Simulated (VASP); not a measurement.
Method: LDA (Ceperley-Alder, Perdew-Zunger), VASP's LDA PAW potentials (set 64) (plane waves; VASP).

VASP input:

**POSCAR**
```
Be
1
    1.0888222735    -1.8858953346    -0.0000000000
    1.0888222735     1.8858953346    -0.0000000000
    0.0000000000     0.0000000000     3.4446575357
Be
2
Direct
  0.3333330000   0.6666670000   0.2500000000
  0.6666670000   0.3333330000   0.7500000000
```

### KPOINTS
```
Regular mesh
0
gamma
  19 19 11
0 0 0
```

INCAR:
```
EDIFF = 1E-6
NELM = 100   # most electronic steps
ISIF = 3   # ions, shape and volume
LASPH = .TRUE.   # aspherical one-centre terms
PSTRESS = 100
SYSTEM = Be
ISMEAR = 1   # Methfessel-Paxton
NSW = 40   # most ionic steps
LWAVE = .FALSE.
PREC = Accurate
IBRION = 2   # conjugate gradients
LCHARG = .FALSE.
ALGO = Normal   # blocked Davidson
EDIFFG = -0.02   # ionic stop
LREAL = .FALSE.   # projection in real space or not
SIGMA = 0.1   # width (eV)
ENCUT = 500   # plane-wave cut-off (eV)
```

POTCAR, in this order: Be (LDA.64 set). Program: vasp_std.

Output

**OSZICAR**
```
       N       E                     dE             d eps       ncg     rms          rms(c)
DAV:   1    -0.379147305544E+01   -0.37915E+01   -0.18153E+03  2940   0.537E+02
DAV:   2    -0.844574040175E+01   -0.46543E+01   -0.45921E+01  4242   0.533E+01
DAV:   3    -0.846543579206E+01   -0.19695E-01   -0.19487E-01  3618   0.385E+00
DAV:   4    -0.846544152034E+01   -0.57283E-05   -0.57283E-05  4212   0.626E-02
DAV:   5    -0.846544152102E+01   -0.67385E-09   -0.13327E-08  3480   0.512E-04    0.136E+00
DAV:   6    -0.841633490904E+01    0.49107E-01   -0.34886E-03  3312   0.602E-01    0.822E-01
DAV:   7    -0.839434507433E+01    0.21990E-01   -0.54864E-03  3330   0.740E-01    0.241E-02
DAV:   8    -0.839433473547E+01    0.10339E-04   -0.11972E-05  4308   0.399E-02    0.610E-03
DAV:   9    -0.839433342455E+01    0.13109E-05   -0.69109E-07  3108   0.919E-03    0.569E-04
DAV:  10    -0.839433341394E+01    0.10618E-07   -0.45773E-09  2046   0.761E-04
   1 F= -.75113754E+01 E0= -.75113625E+01  d E =-.751138E+01
```

### OUTCAR
```
------------------------ aborting loop because EDIFF is reached ----------------------------------------
  FORCE on cell =-STRESS in cart. coord.  units (eV):
  Direction    XX          YY          ZZ          XY          YZ          ZX
  --------------------------------------------------------------------------------------
  Total        0.8656776      0.8656774      0.9175390      0.0000000      0.0000000     -0.0000000
  in kB       98.0428908     98.0428738    103.9164974      0.0000000      0.0000000     -0.0000000
  external PRESSURE =       0.0007540 kB  Pullay stress =     100.0000000 kB
  volume of cell :       14.15
      direct lattice vectors                 reciprocal lattice vectors
     1.088822273 -1.885895335  0.000000000     0.459211767 -0.265126060  0.000000000
     1.088822273  1.885895335  0.000000000     0.459211767  0.265126060  0.000000000
     0.000000000  0.000000000  3.444657536     0.000000000  0.000000000  0.290304621
 POSITION                                       TOTAL-FORCE (eV/Angst)
 -----------------------------------------------------------------------------------
      1.08882      0.62863      0.86116        -0.000000     -0.000000      0.000000
      1.08882     -0.62863      2.58349         0.000000      0.000000      0.000000
 -----------------------------------------------------------------------------------
    total drift:                                0.000000     -0.000002      0.000004
  FREE ENERGIE OF THE ION-ELECTRON SYSTEM (eV)
  ---------------------------------------------------
  free  energy   TOTEN  =        -8.3943334139 eV

  energy  without entropy=       -8.3942948174  energy(sigma->0) =       -8.39432055
  enthalpy is  TOTEN    =        -7.5113754113 eV   P V=        0.8829580026

 reached required accuracy - stopping structural energy minimisation
```
(Selected blocks of OUTCAR.)

The compound is Be in the hcp structure. It was relaxed first under an external pressure of 10 GPa.
